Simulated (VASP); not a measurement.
# GaF (F-43m) in VASP: notebook

The runs below take GaF through relaxation of cell and atoms, single point, with PBE.

All numbers are computed with VASP 6.6.1; they aren't measurements. Logs are shortened: lines on timing, memory, paths and dates and some standing lists are left out, and cuts for length are marked.

## Step 1: Starting point

It takes space group F-43m (No. 216, cubic). Conventional cell: a = 5.154 Å, b = 5.154 Å, c = 5.154 Å, α = 90.00°, β = 90.00°, γ = 90.00°. Ga (site symmetry -43m) is surrounded by 4 F at 2.23 Å. Around F (site symmetry -43m) lie 4 Ga at 2.23 Å.

The cell was built by a generator and needn't be a form met in nature.

## Step 2: Relaxation of cell and atoms, PBE

INCAR reads:

```
SYSTEM = GaF
PREC = Accurate
ENCUT = 600
EDIFF = 1E-7
ISMEAR = -1
SIGMA = 0.05
LREAL = .FALSE.
LASPH = .TRUE.
NELM = 60
ALGO = Normal
ISIF = 3
LWAVE = .FALSE.
LCHARG = .FALSE.
GGA = PE
IBRION = 2
NSW = 40
EDIFFG = -0.005
```

KPOINTS reads:

```
regular mesh
0
G
  9 9 9
  0 0 0
```

POSCAR reads:

```
GaF
1.0
    0.0000000000      2.5769602800      2.5769602800
    2.5769602800      0.0000000000      2.5769602800
    2.5769602800      2.5769602800      0.0000000000
Ga F
1 1
Direct
    0.2500000000      0.2500000000      0.2500000000
    0.0000000000      0.0000000000      0.0000000000
```

Potentials or basis: VASP PAW PBE potentials, release 64 (Ga_d, F).

On the command line:

```bash
cat potpaw_PBE.64/Ga_d/POTCAR potpaw_PBE.64/F/POTCAR > POTCAR
mpirun -np 1 vasp_std > vasp.out
```

OUTCAR:

```text
SYSTEM = GaF
   PREC = Accurate
   ENCUT = 600
   EDIFF = 1E-7
   ISMEAR = -1
   LREAL = .FALSE.
   LASPH = .TRUE.
   NELM = 60
   ISIF = 3
   GGA = PE
   IBRION = 2
   NSW = 40
   EDIFFG = -0.005

 ion  position               nearest neighbor table
   1  0.250  0.250  0.250-   2 2.23   2 2.23   2 2.23   2 2.23
   2  0.000  0.000  0.000-   1 2.23   1 2.23   1 2.23   1 2.23

  LATTYP: Found a face centered cubic cell.
 ALAT       =     5.1539205600

  Lattice vectors:

 A1 = (   0.0000000000,   2.5769602800,   2.5769602800)
 A2 = (   2.5769602800,   0.0000000000,   2.5769602800)
 A3 = (   2.5769602800,   2.5769602800,   0.0000000000)

Analysis of symmetry for initial positions (statically):
=====================================================================
 Subroutine PRICEL returns:
 Original cell was already a primitive cell.

 Routine SETGRP: Setting up the symmetry group for a
 face centered cubic supercell.

 Subroutine GETGRP returns: Found 24 space group operations
 (whereof 24 operations were pure point group operations)
 out of a pool of 48 trial point group operations.

The static configuration has the point symmetry T_d .

Analysis of symmetry for dynamics (positions and initial velocities):
=====================================================================
 Subroutine PRICEL returns:
 Original cell was already a primitive cell.

 Routine SETGRP: Setting up the symmetry group for a
 face centered cubic supercell.

 Subroutine GETGRP returns: Found 24 space group operations
 (whereof 24 operations were pure point group operations)
 out of a pool of 48 trial point group operations.

The dynamic configuration has the point symmetry T_d .

 Subroutine INISYM returns: Found 24 space group operations
 (whereof 24 operations are pure point group operations),
 and found     1 'primitive' translations

----------------------------------------------------------------------------------------

                                     Primitive cell

  volume of cell :      34.2258

  direct lattice vectors                    reciprocal lattice vectors
     0.000000000  2.576960280  2.576960280    -0.194027050  0.194027050  0.194027050
     2.576960280  0.000000000  2.576960280     0.194027050 -0.194027050  0.194027050
     2.576960280  2.576960280  0.000000000     0.194027050  0.194027050 -0.194027050

  length of vectors
     3.644372178  3.644372178  3.644372178     0.336064708  0.336064708  0.336064708

  position of ions in fractional coordinates (direct lattice)
     0.250000000  0.250000000  0.250000000
     0.000000000  0.000000000  0.000000000

  ion indices of the primitive-cell ions
   primitive index   ion index
                 1           1
                 2           2

----------------------------------------------------------------------------------------

 KPOINTS: regular mesh

Automatic generation of k-mesh.
 Grid dimensions read from file:
 generate k-points for:    9    9    9

 Generating k-lattice:

  Cartesian coordinates                     Fractional coordinates (reciprocal lattice)
    -0.021558561  0.021558561  0.021558561     0.111111111  0.000000000  0.000000000
     0.021558561 -0.021558561  0.021558561     0.000000000  0.111111111  0.000000000
     0.021558561  0.021558561 -0.021558561     0.000000000  0.000000000  0.111111111

  Length of vectors
     0.037340523  0.037340523  0.037340523

  Shift w.r.t. Gamma in fractional coordinates (k-lattice)
     0.000000000  0.000000000  0.000000000

 Subroutine IBZKPT returns following result:
 ===========================================

 Found     35 irreducible k-points:

 Following reciprocal coordinates:
            Coordinates               Weight
  0.000000  0.000000  0.000000      1.000000
  0.111111  0.000000  0.000000      8.000000
  0.222222  0.000000  0.000000      8.000000
  0.333333  0.000000  0.000000      8.000000
  0.444444  0.000000  0.000000      8.000000
  0.111111  0.111111  0.000000      6.000000
[... 16 lines left out ...]
 -0.333333  0.333333  0.000000     12.000000
  0.444444  0.444444  0.000000      6.000000
 [... further k-points ...]
   k-points           NKPTS =     35   k-points in BZ     NKDIM =     35   number of bands    NBANDS=     14
   number of dos      NEDOS =    301   number of ions     NIONS =      2
   total plane-waves  NPLWV =  27000
   dimension x,y,z NGX =    30 NGY =   30 NGZ =   30
   dimension x,y,z NGXF=    60 NGYF=   60 NGZF=   60
   ions per type =               1   1
   NGX,Y,Z   is equivalent  to a cutoff of  13.69, 13.69, 13.69 a.u.
   NGXF,Y,Z  is equivalent  to a cutoff of  27.37, 27.37, 27.37 a.u.
 SYSTEM =  GaF
   PREC   = accura    normal or accurate (medium, high low for compatibility)
   ISTART =      0    job   : 0-new  1-cont  2-samecut
   ICHARG =      2    charge: 1-file 2-atom 10-const
   ISPIN  =      1    spin polarized calculation?
   LNONCOLLINEAR =      F non collinear calculations
   LSORBIT =      F    spin-orbit coupling
   LASPH  =      T    aspherical Exc in radial PAW
   ENCUT  =  600.0 eV  44.10 Ry    6.64 a.u.   7.28  7.28  7.28*2*pi/ulx,y,z
   NELM   =     60;   NELMIN=  2; NELMDL= -5     # of ELM steps
   EDIFF  = 0.1E-06   stopping-criterion for ELM
   LREAL  =      F    real-space projection
   EDIFFG = -.5E-02   stopping-criterion for IOM
   NSW    =     40    number of steps for IOM
   IBRION =      2    ionic relax: 0-MD 1-quasi-New 2-CG
   NFREE  =      1    steps in history (QN), initial steepest desc. (CG)
   ISIF   =      3    stress and relaxation
   ISYM   =      2    0-nonsym 1-usesym 2-fastsym
   POTIM  = 0.5000    time-step for ionic-motion
   TEBEG  =    0.0;   TEEND  =   0.0 temperature during run
   PSTRESS=    0.0 pullay stress
   NELECT =      20.0000    total number of electrons
   NUPDOWN=      -1.0000    fix difference up-down
   EMIN   =  10.00;   EMAX   =-10.00  energy-range for DOS
   EFERMI =   0.00;   METHOD = LEGACY
   ISMEAR =    -1;   SIGMA  =   0.05  broadening in eV -4-tet -1-fermi 0-gaus
   EFERMI_NEDOS =   21; number of points for ismear=-14 and -15
   IALGO  =     38    algorithm
   IMIX   =      4    mixing-type and parameters
     AMIX     =   0.40;   BMIX     =  1.00
     AMIX_MAG =   1.60;   BMIX_MAG =  1.00
  volume/ion in A,a.u.               =      17.11       115.48
  Fermi-wavevector in a.u.,A,eV,Ry     =   1.368675  2.586421 25.487415  1.873272
  Thomas-Fermi vector in A             =   2.494618
   LORBIT       =      0    0 simple, 1 ext, 2 COOP (PROOUT), +10 PAW based schemes
   GGA     = PE    functional components
   LHFCALC =     F    Hartree Fock is set to
   AEXX    =    0.0000 exact exchange contribution
   IVDW    =     0    specifies the selected vdW correction
   LEPSILON=     F    determine dielectric tensor
   LRPA    =     F    only Hartree local field effects (RPA)
 conjugate gradient relaxation of ions
 non-spin polarized calculation
  energy-cutoff  :      600.00
  volume of cell :       34.23
 maximum number of plane-waves:      1158
 NGX is ok and might be reduce to    30
   NGX = 15   NGY = 15   NGZ = 15

--------------------------------------- Ionic step        1  -------------------------------------------

 number of electron      19.9999992 magnetization

 Free energy of the ion-electron system (eV)
  ---------------------------------------------------
  ext. energy  EPLUGINS =         0.00000000
  ---------------------------------------------------
  free energy    TOTEN  =        -7.11594528 eV

  energy without entropy =       -7.11594305  energy(sigma->0) =       -7.11594416

------------------------ aborting loop because EDIFF is reached ----------------------------------------

  FORCE on cell =-STRESS in cart. coord.  units (eV):
  Direction    XX          YY          ZZ          XY          YZ          ZX
  --------------------------------------------------------------------------------------
  -------------------------------------------------------------------------------------
  Total        3.0840926      3.0840926      3.0840926      0.0000000     -0.0000000      0.0000000
  in kB      144.3726125    144.3726125    144.3726125      0.0000000     -0.0000000      0.0000000
  external PRESSURE =     144.3726125 kB  Pullay stress =       0.0000000 kB
[... 89 lines left out ...]
  FREE ENERGIE OF THE ION-ELECTRON SYSTEM (eV)
  ---------------------------------------------------
  free  energy   TOTEN  =        -7.5159365574 eV

  energy  without entropy=       -7.5159365574  energy(sigma->0) =       -7.51593656

[... ionic steps 4 to 17 ...]

--------------------------------------- Ionic step       18  -------------------------------------------

 number of electron      20.0000003 magnetization

------------------------ aborting loop because EDIFF is reached ----------------------------------------
[... 67 lines left out ...]
--------------------------------------- Ionic step       20  -------------------------------------------

 number of electron      20.0000001 magnetization

 Free energy of the ion-electron system (eV)
  ---------------------------------------------------
  ext. energy  EPLUGINS =         0.00000000
  ---------------------------------------------------
  free energy    TOTEN  =        -7.52684521 eV

  energy without entropy =       -7.52684521  energy(sigma->0) =       -7.52684521

 E-fermi :   1.1743     XC(G=0):  -8.0196

 val. band max:        0.0252814804   @ k =  -0.4444   0.4444   0.0000
 cond. band min:       2.4087938880   @ k =   0.4444   0.4444   0.0000
 fundamental gap:      2.3835124076
 Fermi energy:         1.1743290983

 k-point     1 :       0.0000    0.0000    0.0000
  band No.  band energies     occupation
      1     -21.8331      2.00000
      2     -13.4226      2.00000
      3     -13.4226      2.00000
      4     -13.4226      2.00000
      5     -13.3996      2.00000
      6     -13.3996      2.00000
      7      -3.9359      2.00000
      8      -3.2772      2.00000
      9      -3.2772      2.00000
     10      -3.2772      2.00000
     11       6.5786      0.00000
     12       6.5786      0.00000
     13       6.5786      0.00000
     14      10.0237      0.00000
[... 377 lines left out ...]
      1     -21.7761      2.00000
      2     -13.4139      2.00000
      3     -13.3929      2.00000
      4     -13.3929      2.00000
      5     -13.3908      2.00000
      6     -13.3846      2.00000
      7      -5.0938      2.00000
      8      -3.6781      2.00000
      9      -3.6781      2.00000
     10      -0.1027      2.00000
     11       2.4088      0.00000
     12       6.1642      0.00000
     13       6.1642      0.00000
     14       7.7203      0.00000

 [... further k-points ...]

------------------------ aborting loop because EDIFF is reached ----------------------------------------

  FORCE on cell =-STRESS in cart. coord.  units (eV):
  Direction    XX          YY          ZZ          XY          YZ          ZX
  --------------------------------------------------------------------------------------
  -------------------------------------------------------------------------------------
  Total       -0.0022191     -0.0022191     -0.0022191     -0.0000000      0.0000000     -0.0000000
  in kB       -0.0778581     -0.0778581     -0.0778581     -0.0000000      0.0000000     -0.0000000
  external PRESSURE =      -0.0778581 kB  Pullay stress =       0.0000000 kB
[... 17 lines left out ...]
  FREE ENERGIE OF THE ION-ELECTRON SYSTEM (eV)
  ---------------------------------------------------
  free  energy   TOTEN  =        -7.5268452054 eV

  energy  without entropy=       -7.5268452053  energy(sigma->0) =       -7.52684521

 reached required accuracy - stopping structural energy minimisation
```

Wall time 80 s (1 thread of Intel Xeon 6975P-C (Granite Rapids), shared host); peak memory 0.18 GiB.

What came out:

```
Free energy                            : -7.5268 eV
Relaxed volume                         : 22.83 Å³/atom
Relaxed cell                           : a = 4.012 Å, b = 4.012 Å, c = 4.012 Å, α = 60.00°, β = 60.00°, γ = 60.00°
Space group after relaxing (to 0.05 Å) : F-43m (No. 216)
Energy gained by relaxing              : 205.4 meV/atom
Ionic steps                            : 20
Pressure after relaxing                : 0.0 GPa
Band gap on the k mesh                 : 2.38 eV, indirect (least direct gap 2.40 eV)
```

Step by step:
| step | energy change (eV) | largest force (eV/Å) | pressure (GPa) | volume (Å³) |
| --- | --- | --- | --- | --- |
| 1 | 0.0000 | 0.0000 | 14.44 | 34.23 |
| 2 | -0.3870 | 0.0000 | 2.50 | 42.45 |
| 3 | -0.4000 | 0.0000 | -1.44 | 48.05 |
| 4 | -0.4109 | 0.0000 | -0.06 | 45.78 |
| 5 | -0.4109 | 0.0000 | 0.09 | 45.52 |
| 6 | -0.4109 | 0.0000 | 0.10 | 45.52 |
| 7 | -0.4109 | 0.0000 | 0.09 | 45.53 |
| 8 | -0.4109 | 0.0000 | 0.10 | 45.53 |
| 9 | -0.4109 | 0.0000 | 0.10 | 45.53 |
| 10 | -0.4109 | 0.0000 | 0.10 | 45.53 |
| 11 | -0.4109 | 0.0000 | 0.10 | 45.53 |
| 12 | -0.4109 | 0.0000 | 0.10 | 45.53 |
| 13 | -0.4109 | 0.0000 | 0.10 | 45.53 |
| 14 | -0.4109 | 0.0000 | 0.09 | 45.53 |
| 15 | -0.4109 | 0.0000 | 0.09 | 45.53 |
| 16 | -0.4109 | 0.0000 | 0.09 | 45.54 |
| 17 | -0.4109 | 0.0000 | 0.08 | 45.54 |
| 18 | -0.4109 | 0.0000 | 0.07 | 45.56 |
| 19 | -0.4109 | 0.0000 | 0.05 | 45.60 |
| 20 | -0.4109 | 0.0000 | -0.01 | 45.67 |

Final structure:
```yaml
crystal:
  lattice:
    - [0.00000, 2.83695, 2.83695]
    - [2.83695, 0.00000, 2.83695]
    - [2.83695, 2.83695, 0.00000]
  atoms:
    - { symbol: Ga, position: [0.25000, 0.25000, 0.25000] }
    - { symbol: F, position: [0.00000, 0.00000, 0.00000] }
```

Caveat: the volume moved by over 15 % at a fixed basis, so the end points are rough; an odd mesh through Γ misses points on the zone boundary, where band edges often lie. Expect the measured gap to be larger: semilocal functionals such as PBE lack the derivative discontinuity.

[end of part 1 of 2]
